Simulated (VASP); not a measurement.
# MnS with r2SCAN: from relaxation to properties, part 2 of 7

What structure does MnS take at this level, and what are its properties? The start is a computed cell from the Materials Project.

VASP 6.6.1, plane waves and PAW; the level of theory is named at each step.

So far. Step 2 (Magnetic order: ferromagnetic): The run ends ferromagnetic with a largest moment of 4.47 μB, and the mesh shows no gap.

## (3) Magnetic order: antiferromagnetic within the cell

This step: r2SCAN, spin-polarised from an antiferromagnetic start; plane waves and PAW (Mn_pv, S) (VASP 6.6.1).

Next, a pattern with opposite moments.

The input, INCAR:

```
SYSTEM = MnS
PREC = Accurate
ENCUT = 400
EDIFF = 1E-06
NELM = 100
ISMEAR = 0
SIGMA = 0.05
LREAL = .FALSE.
ALGO = Normal
METAGGA = R2SCAN
LASPH = .TRUE.
NBANDS = 27
ISPIN = 2
MAGMOM = 4 -4 0 0
LMAXMIX = 4
LORBIT = 11
LWAVE = .FALSE.
LCHARG = .FALSE.
KPAR = 8
ISIF = 2
```

The input, POSCAR:

```
MnS
1.0
   -3.6599920274      0.0000000000      0.0000000000
    1.8299960137     -3.1696460735      0.0000000000
    1.8299960137      1.0565486912      5.9418405555
Mn S
2 2
Direct
    0.0000000000      0.0000000000      0.0000000000
    0.0000000000      0.5000000000      0.5000000000
    0.4999991000      0.7499995500      0.2499986500
    0.5000009000      0.2500004500      0.7500013500
```

The input, KPOINTS:

```
Automatic mesh
0
Gamma
8 8 8
0 0 0
```

Potentials, in the order of the species: Mn_pv and S (PBE family, release 64).

Run with:

```sh
> mpirun -np 8 vasp_std
```

The log of the run:

```text
[banner, memory and clock lines left out]
running    8 mpi-ranks, on    1 nodes
 distrk:  each k-point on    1 cores,    8 groups
 distr:  one band on    1 cores,    1 groups

 POSCAR found type information on POSCAR MnS
 POSCAR found :  2 types and       4 ions
 [... a notice as in an earlier step ...]

 [... a notice as in an earlier step ...]

 LDA part: xc-table for (None), standard interpolation
 POSCAR, INCAR and KPOINTS ok, starting setup
 FFT: planning ... GRIDC
 FFT: planning ... GRID_SOFT
 FFT: planning ... GRID
 WAVECAR not read
 entering main loop
       N       E                     dE             d eps       ncg     rms          rms(c)
DAV:   1     0.319127418466E+03    0.31913E+03   -0.18905E+04  7804   0.130E+03
DAV:   2    -0.320197240771E+02   -0.35115E+03   -0.33981E+03  7108   0.393E+02
DAV:   3    -0.577568683953E+02   -0.25737E+02   -0.25294E+02  8407   0.111E+02
DAV:   4    -0.584488019180E+02   -0.69193E+00   -0.68966E+00  8008   0.181E+01
DAV:   5    -0.584620545755E+02   -0.13253E-01   -0.13249E-01  8380   0.283E+00    0.166E+01
DAV:   6    -0.497764516086E+02    0.86856E+01   -0.28201E+01  7996   0.528E+01    0.192E+01
DAV:   7    -0.500209684146E+02   -0.24452E+00   -0.22810E+00  7400   0.134E+01    0.114E+01
DAV:   8    -0.499791259197E+02    0.41842E-01   -0.35376E-01  8668   0.738E+00    0.647E+00
DAV:   9    -0.499921460656E+02   -0.13020E-01   -0.13581E-01  7648   0.349E+00    0.103E+00
DAV:  10    -0.499907013517E+02    0.14447E-02   -0.35827E-02  8002   0.210E+00    0.327E-01
DAV:  11    -0.499916390679E+02   -0.93772E-03   -0.37564E-03  8506   0.420E-01    0.124E-01
DAV:  12    -0.499918970183E+02   -0.25795E-03   -0.43615E-04  7576   0.158E-01    0.653E-02
DAV:  13    -0.499921042835E+02   -0.20727E-03   -0.12838E-04  7684   0.635E-02    0.629E-02
DAV:  14    -0.499920905253E+02    0.13758E-04   -0.44894E-06  7965   0.159E-02    0.437E-02
DAV:  15    -0.499921054712E+02   -0.14946E-04   -0.14277E-05  7570   0.267E-02    0.214E-02
DAV:  16    -0.499921291736E+02   -0.23702E-04   -0.32976E-06  7153   0.120E-02    0.199E-03
DAV:  17    -0.499921210029E+02    0.81707E-05   -0.20064E-07  3972   0.315E-03    0.110E-03
DAV:  18    -0.499921206870E+02    0.31589E-06   -0.25008E-08  3903   0.107E-03
   1 F= -.49992121E+02 E0= -.49992121E+02  d E =-.322441E-20  mag=     0.0000
```

It took 91 s on 8 MPI ranks of AMD EPYC 7R43, shared host; peak memory 1.9 GiB; 12 min of CPU time.

OUTCAR, selected parts (step 3):

```text
The static configuration has the point symmetry D_3d.

 Found     65 irreducible k-points:

   k-points           NKPTS =     65   k-points in BZ     NKDIM =     65   number of bands    NBANDS=     27

   NELECT =      38.0000    total number of electrons

 E-fermi :   6.5136

 spin component 1
 k-point     1 :       0.0000    0.0000    0.0000
  band No.  band energies     occupation
    ...
     15       4.9572      1.00000
     16       4.9572      1.00000
     17       5.0166      1.00000
     18       5.0774      1.00000
     19       5.0776      1.00000
     20       8.5514      0.00000
     21       8.5517      0.00000
     22       8.6579      0.00000
     23       9.9092      0.00000
     24       9.9164      0.00000
    ...

 k-point     2 :       0.1250    0.0000    0.0000
  band No.  band energies     occupation
    ...
     15       4.0318      1.00000
     16       4.3521      1.00000
     17       4.4093      1.00000
     18       5.5917      1.00000
     19       5.6630      1.00000
     20       8.4467      0.00000
     21       8.7161      0.00000
     22       8.7202      0.00000
     23       9.4912      0.00000
     24       9.5058      0.00000
    ...

 k-point     3 :       0.2500    0.0000    0.0000
  band No.  band energies     occupation
    ...
     15       3.4043      1.00000
     16       3.8942      1.00000
     17       4.0472      1.00000
     18       5.7189      1.00000
     19       5.8619      1.00000
     20       8.2052      0.00000
     21       8.8870      0.00000
     22       8.9814      0.00000
     23       9.3290      0.00000
     24       9.5361      0.00000
    ...

 k-point     4 :       0.3750    0.0000    0.0000
  band No.  band energies     occupation
    ...
     15       3.3653      1.00000
     16       3.7799      1.00000
     17       3.7922      1.00000
     18       5.4628      1.00000
     19       5.8150      1.00000
     20       8.0153      0.00000
     21       9.1111      0.00000
     22       9.1305      0.00000
     23       9.4214      0.00000
     24       9.8371      0.00000
    ...

  Total       -0.2384327     -0.2384327     -0.2272737      0.0000000     -0.0000000      0.0000000
  in kB       -5.5419749     -5.5419749     -5.2826005      0.0000000     -0.0000000      0.0000000
  external PRESSURE =      -5.4555168 kB  Pullay stress =       0.0000000 kB

 POSITION                                       TOTAL-FORCE (eV/Angst)
 -----------------------------------------------------------------------------------
      0.00000      0.00000      0.00000        -0.000000      0.000000     -0.000000
      1.83000     -1.05655      2.97092        -0.000000     -0.000000      0.000000
      0.00000     -2.11310      1.48545         0.000000     -0.000000     -0.000000
     -0.00000      0.00000      4.45639         0.000000     -0.000000     -0.000000
 -----------------------------------------------------------------------------------
    total drift:                                0.000000      0.000000      0.000000

  FREE ENERGIE OF THE ION-ELECTRON SYSTEM (eV)
  ---------------------------------------------------
  free  energy   TOTEN  =       -49.9921206870 eV

  energy  without entropy=      -49.9921206870  energy(sigma->0) =      -49.99212069

 total charge
# of ion       s       p       d       tot
------------------------------------------
    1        0.219   6.163   4.933  11.316
    2        0.219   6.163   4.933  11.316
    3        1.311   2.476   0.000   3.787
    4        1.311   2.476   0.000   3.787
--------------------------------------------------
tot          3.061  17.278   9.866  30.205

 magnetization (x)
# of ion       s       p       d       tot
------------------------------------------
    1        0.017   0.015   4.312   4.344
    2       -0.017  -0.015  -4.312  -4.344
    3        0.000   0.000   0.000   0.000
    4        0.000   0.000   0.000   0.000
--------------------------------------------------
tot         -0.000   0.000   0.000  -0.000

[... 7 parts as in an earlier step ...]

[... 9 further parts left out ...]
```

The gap is read on the k-mesh alone, so it is an upper bound where the band edges lie off the mesh.

This step gave:

* SCF cycles: 18
* bands: 27
* free energy (TOTEN): -49.99 eV
* Fermi energy: 6.514 eV
* pressure: -0.5456 GPa
* metallic: no
* valence top at k: 0, 0, 0.5
* conduction bottom at k: 0.5, 0, 0
* least direct gap at k: 0.5, 0, 0
* gap on the k-mesh: 1.697 eV
* least direct gap on the k-mesh: 2.141 eV

Spin moment in the PAW sphere by atom:

```
atom  spin moment in the PAW sphere (μB)
 Mn1                                4.34
 Mn2                               -4.34
  S3                                0.00
  S4                                0.00
```

The energy lies -63.1 meV an atom from the first pattern. The run ends antiferromagnetic with a largest moment of 4.34 μB, and the mesh shows a gap of 1.70 eV.

## (4) Magnetic order: antiferromagnetic, q = (0, 0, 1/2)

System of this step: MnS. The structure is trigonal, space group R-3m (No. 166). Conventional cell: a = 3.660 Å, b = 3.660 Å, c = 8.913 Å, α = 90.00°, β = 90.00°, γ = 120.00°. Nearest to Mn lie 6 S at 2.58 Å. Nearest to S lie 6 Mn at 2.58 Å. Farther neighbours and most contacts between anions are not listed.

Next, a pattern with opposite moments, which needs a doubled cell; q is given in the reciprocal vectors of the primitive cell.

Changes to INCAR since step 3:

```diff
@@ -11,5 +11,5 @@
 LASPH = .TRUE.
-NBANDS = 27
+NBANDS = 51
 ISPIN = 2
-MAGMOM = 4 -4 0 0
+MAGMOM = 4 -4 4 -4 0 0 0 0
 LMAXMIX = 4
```

The input, POSCAR:

```
MnS
1.0
   -3.6599920274      0.0000000000      0.0000000000
    1.8299960137     -3.1696460735      0.0000000000
    3.6599920274      2.1130973824     11.8836811110
Mn S
4 4
Direct
    0.0000000000      0.0000000000      0.0000000000
    0.0000000000      0.0000000000      0.5000000000
    0.0000000000      0.5000000000      0.2500000000
    0.0000000000      0.5000000000      0.7500000000
    0.4999991000      0.7499995500      0.1249993250
    0.4999991000      0.7499995500      0.6249993250
    0.5000009000      0.2500004500      0.3750006750
    0.5000009000      0.2500004500      0.8750006750
```

KPOINTS is that of step 3.

Run with:

```sh
> mpirun -np 8 vasp_std
```

The log of the run:

```text
[banner, memory and clock lines left out]
running    8 mpi-ranks, on    1 nodes
 distrk:  each k-point on    1 cores,    8 groups
 distr:  one band on    1 cores,    1 groups

 POSCAR found type information on POSCAR MnS
 POSCAR found :  2 types and       8 ions
 [... a notice as in an earlier step ...]

 [... a notice as in an earlier step ...]

 LDA part: xc-table for (None), standard interpolation
 POSCAR, INCAR and KPOINTS ok, starting setup
 FFT: planning ... GRIDC
 FFT: planning ... GRID_SOFT
 FFT: planning ... GRID
 WAVECAR not read
 entering main loop
       N       E                     dE             d eps       ncg     rms          rms(c)
DAV:   1     0.762699969492E+03    0.76270E+03   -0.36346E+04 14988   0.139E+03
DAV:   2    -0.312572558124E+02   -0.79396E+03   -0.75624E+03 13593   0.435E+02
DAV:   3    -0.112806851836E+03   -0.81550E+02   -0.78782E+02 16526   0.140E+02
DAV:   4    -0.116556918994E+03   -0.37501E+01   -0.37194E+01 16102   0.276E+01
DAV:   5    -0.116639977181E+03   -0.83058E-01   -0.82944E-01 16500   0.484E+00    0.242E+01
DAV:   6    -0.990539198068E+02    0.17586E+02   -0.62051E+01 16374   0.559E+01    0.279E+01
DAV:   7    -0.997356275553E+02   -0.68171E+00   -0.44588E+00 14794   0.127E+01    0.180E+01
DAV:   8    -0.996611808049E+02    0.74447E-01   -0.90438E-01 15812   0.995E+00    0.959E+00
DAV:   9    -0.997991826947E+02   -0.13800E+00   -0.42217E-01 15007   0.429E+00    0.203E+00
DAV:  10    -0.997976038659E+02    0.15788E-02   -0.52714E-02 16163   0.205E+00    0.882E-01
DAV:  12    -0.998014167145E+02   -0.14116E-02   -0.19178E-03 15171   0.217E-01    0.121E-01
DAV:  13    -0.998018208669E+02   -0.40415E-03   -0.27931E-04 15775   0.132E-01    0.647E-02
DAV:  14    -0.998018413542E+02   -0.20487E-04   -0.40698E-05 15382   0.359E-02    0.396E-02
DAV:  15    -0.998019597116E+02   -0.11836E-03   -0.31754E-05 15425   0.324E-02    0.177E-02
DAV:  16    -0.998019815123E+02   -0.21801E-04   -0.13011E-05 14813   0.178E-02    0.574E-03
DAV:  17    -0.998019632361E+02    0.18276E-04   -0.10840E-06 10755   0.729E-03    0.367E-03
DAV:  18    -0.998019720731E+02   -0.88370E-05   -0.33007E-07  7722   0.313E-03    0.168E-03
DAV:  19    -0.998019710847E+02    0.98839E-06   -0.91436E-08  7302   0.137E-03
   1 F= -.99801971E+02 E0= -.99801971E+02  d E =-.889121E-27  mag=     0.0000
```

The job ended after 6.1 min (8 MPI ranks; peak memory 4.5 GiB).

Parts of OUTCAR (step 4):

```text
  LATTYP: Found a trigonal (rhomboedric) cell.
 ALAT       =    12.0700893657
 COS(alpha) =     0.9540263154

The static configuration has the point symmetry D_3d.

 Found     65 irreducible k-points:

   k-points           NKPTS =     65   k-points in BZ     NKDIM =     65   number of bands    NBANDS=     51

   dimension x,y,z NGX =    24 NGY =   24 NGZ =   84
   dimension x,y,z NGXF=    48 NGYF=   48 NGZF=  168

   ENCUT  =  400.0 eV  29.40 Ry    5.42 a.u.   5.97  5.97 20.57*2*pi/ulx,y,z

   NELECT =      76.0000    total number of electrons

 E-fermi :   6.8764

 spin component 1
 k-point     1 :       0.0000    0.0000    0.0000
  band No.  band energies     occupation
    ...
     34       5.0050      1.00000
     35       5.0052      1.00000
     36       5.0319      1.00000
     37       6.5117      1.00000
     38       6.5118      1.00000
     39       8.2170      0.00000
     40       8.2238      0.00000
     41       8.2246      0.00000
     42       8.8305      0.00000
     43       8.8315      0.00000
    ...

 k-point     2 :       0.1250    0.0000    0.0000
  band No.  band energies     occupation
    ...
     34       4.5003      1.00000
     35       5.2634      1.00000
     36       5.3922      1.00000
     37       5.8868      1.00000
     38       6.2780      1.00000
     39       8.1171      0.00000
     40       8.4745      0.00000
     41       8.4948      0.00000
     42       8.6395      0.00000
     43       8.7619      0.00000
    ...

 k-point     3 :       0.2500    0.0000    0.0000
  band No.  band energies     occupation
    ...
     34       4.4240      1.00000
     35       4.8201      1.00000
     36       4.9097      1.00000
     37       5.6217      1.00000
     38       6.2095      1.00000
     39       7.7668      0.00000
     40       8.6617      0.00000
     41       8.6972      0.00000
     42       8.7991      0.00000
     43       9.0243      0.00000
    ...

 k-point     4 :       0.3750    0.0000    0.0000
  band No.  band energies     occupation
    ...
     34       3.9752      1.00000
     35       4.6920      1.00000
     36       4.7829      1.00000
     37       6.0029      1.00000
     38       6.1297      1.00000
     39       7.4908      0.00000
     40       8.5936      0.00000
     41       8.8985      0.00000
     42       9.0660      0.00000
     43       9.1040      0.00000
    ...

  Total        0.4032229      0.4032229      0.6924214      0.0000000      0.0000000      0.0000000
  in kB        4.6861251      4.6861251      8.0470960      0.0000000      0.0000000      0.0000000
  external PRESSURE =       5.8064487 kB  Pullay stress =       0.0000000 kB

  energy-cutoff  :      400.00
  volume of cell :      137.86
      direct lattice vectors                 reciprocal lattice vectors
    -3.659992027  0.000000000  0.000000000    -0.273224639 -0.157746319  0.112198680
     1.829996014 -3.169646074  0.000000000     0.000000000 -0.315492638  0.056099340
     3.659992027  2.113097382 11.883681111     0.000000000  0.000000000  0.084149010

 POSITION                                       TOTAL-FORCE (eV/Angst)
 -----------------------------------------------------------------------------------
      0.00000      0.00000      0.00000         0.000000     -0.000000     -0.157681
      1.83000      1.05655      5.94184         0.000000     -0.000000     -0.157681
      1.83000     -1.05655      2.97092        -0.000000      0.000000      0.157681
      3.65999      0.00000      8.91276        -0.000000      0.000000      0.157681
     -0.00000     -2.11310      1.48545         0.000000      0.000000      0.000000
      1.83000     -1.05655      7.42729         0.000000      0.000000      0.000000
      0.00000      0.00000      4.45639         0.000000      0.000000      0.000000
      1.83000      1.05655     10.39823         0.000000      0.000000      0.000000
 -----------------------------------------------------------------------------------
    total drift:                               -0.000000     -0.000000      0.000016

  FREE ENERGIE OF THE ION-ELECTRON SYSTEM (eV)
  ---------------------------------------------------
  free  energy   TOTEN  =       -99.8019710847 eV

  energy  without entropy=      -99.8019710847  energy(sigma->0) =      -99.80197108

 total charge
# of ion       s       p       d       tot
------------------------------------------
    1        0.224   6.166   4.922  11.311
    2        0.224   6.166   4.922  11.311
    3        0.224   6.166   4.922  11.311
    4        0.224   6.166   4.922  11.311
    5        1.311   2.485   0.000   3.796
    6        1.311   2.485   0.000   3.796
    7        1.312   2.472   0.000   3.784
    8        1.312   2.472   0.000   3.784
--------------------------------------------------
tot          6.141  34.578  19.686  60.405

 magnetization (x)
# of ion       s       p       d       tot
------------------------------------------
    1        0.034   0.025   4.344   4.404
    2       -0.034  -0.025  -4.344  -4.404
    3        0.034   0.025   4.344   4.404
    4       -0.034  -0.025  -4.344  -4.404
    5        0.027   0.092   0.000   0.119
    6       -0.027  -0.092   0.000  -0.119
    7        0.000   0.000   0.000   0.000
    8        0.000   0.000   0.000   0.000
--------------------------------------------------
tot         -0.000   0.000   0.000  -0.000

[... 1 part as in an earlier step ...]

[... 6 further parts left out ...]
```

Numbers from this step:

- SCF cycles: 19
- electrons: 76
- bands: 51
- free energy (TOTEN): -99.8020 eV
- Fermi energy: 6.876 eV
- pressure: 0.5806 GPa
- valence top at k: 0, 0, 0
- gap on the k-mesh: 0.8095 eV
- least direct gap on the k-mesh: 1.126 eV

Spin moment in the PAW sphere by atom:

```csv
atom,spin moment in the PAW sphere (μB)
Mn1,4.40
Mn2,-4.40
Mn3,4.40
Mn4,-4.40
S5,0.12
S6,-0.12
S7,0.00
S8,0.00
```

Force by atom:

```csv
atom,x (eV/Å),y (eV/Å),z (eV/Å),size
Mn1,0.000,0.000,-0.158,0.158
Mn2,0.000,0.000,-0.158,0.158
Mn3,0.000,0.000,0.158,0.158
Mn4,0.000,0.000,0.158,0.158
S5,0.000,0.000,0.000,0.000
S6,0.000,0.000,0.000,0.000
S7,0.000,0.000,0.000,0.000
S8,0.000,0.000,0.000,0.000
```

The energy lies -40.3 meV an atom from the first pattern. The run ends antiferromagnetic with a largest moment of 4.40 μB, and the mesh shows a gap of 0.81 eV.

(Part 2 of 7 ends here.)

[Lines on the potential files, build, host, timing and source positions are cut from VASP's logs without a mark.]

[Logs are printed without paths, hosts, clocks, repeated set-up lines and the standing remarks that a program may print on its own settings, such as how far it seeks lower states.]

[Hosts, paths, dates, database ids (printed as entryN), source tags and the programs' standing remarks are cut or masked in the printed files.]

[A measured line is paired with the nearest computed mode of its activity, which favours agreement.]

[In band tables of VASP the shares of atoms and orbitals are scaled to a sum of 1 inside the atoms' spheres.]
